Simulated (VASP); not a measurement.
CaZrN2:

```
CELL_PARAMETERS angstrom
3.98379 0.00000 0.00000
-1.99189 3.45006 0.00000
0.00000 0.00000 4.92405
ATOMIC_POSITIONS crystal
Ca 0.00000 0.00000 0.00000
Zr 0.00000 0.00000 0.50000
N 0.66667 0.33333 0.17829
N 0.66667 0.33333 0.82171
```

The cell was built by a generator and needn't be a form met in nature.

- Program: VASP 6.6.1
- Task: relaxation of cell and atoms
- Functional: PBE
- Potentials or basis: VASP PAW PBE potentials, release 64 (Ca_sv, Zr_sv, N)
- Cutoff: 520 eV
- k mesh: 5 × 5 × 3
- Occupations: gaussian, width 0.15 eV
- Spin: no spin polarisation

At the start: pressure -9.2 GPa; volume 16.92 Å³/atom.

Task: Where does the relaxation end?

Result: Over 13 steps the energy falls by 1810.6 meV/atom and the volume is 13.60 Å³/atom (-19.6 %); space group P-6m2 (No. 187, to 0.05 Å).

Step by step:
| step | energy change (eV) | largest force (eV/Å) | pressure (GPa) | volume (Å³) |
| --- | --- | --- | --- | --- |
| 1 | 0.0000 | 0.2605 | -9.23 | 67.68 |
| 2 | -2.3712 | 4.7934 | 1.90 | 57.48 |
| 3 | -2.3972 | 5.1213 | 4.33 | 56.46 |
| 4 | -4.7350 | 6.0528 | 1.91 | 54.06 |
| 5 | 2.5526 | 4.9753 | 75.95 | 43.65 |
| 6 | -6.3106 | 3.4614 | 1.91 | 52.23 |
| 7 | -6.9620 | 2.3600 | 12.01 | 52.12 |
| 8 | -7.1845 | 0.1099 | 6.95 | 52.18 |
| 9 | -7.1849 | 0.2065 | 7.10 | 52.18 |
| 10 | -7.2210 | 0.2232 | -4.33 | 55.85 |
| 11 | -7.2421 | 0.0730 | -0.18 | 54.42 |
| 12 | -7.2421 | 0.0796 | -0.35 | 54.47 |
| 13 | -7.2424 | 0.0249 | 0.07 | 54.39 |

Final structure:
```xyz
4
Lattice="3.2283 0.0000 0.0000 -1.6142 2.7958 0.0000 0.0000 0.0000 6.0259" Properties=species:S:1:pos:R:3 pbc="T T T"
Ca    0.0000    0.0000    6.0259
Zr    0.0000    0.0000    3.0130
N     1.6142    0.9319    1.6901
N     1.6142    0.9319    4.3359
```

Caveat: the k mesh is coarse (spacing up to 0.43 Å⁻¹), so the values aren't converged; the volume moved by over 15 % at a fixed basis, so the end points are rough.

Run time: the PBE cell relaxation behind this (4 atoms in its input) needed 77 s (wall time) on 2 MPI ranks of Intel Xeon Platinum 8488C (Sapphire Rapids). The command was `mpirun -np 2 vasp_std > vasp.out`. The host was shared with other jobs.
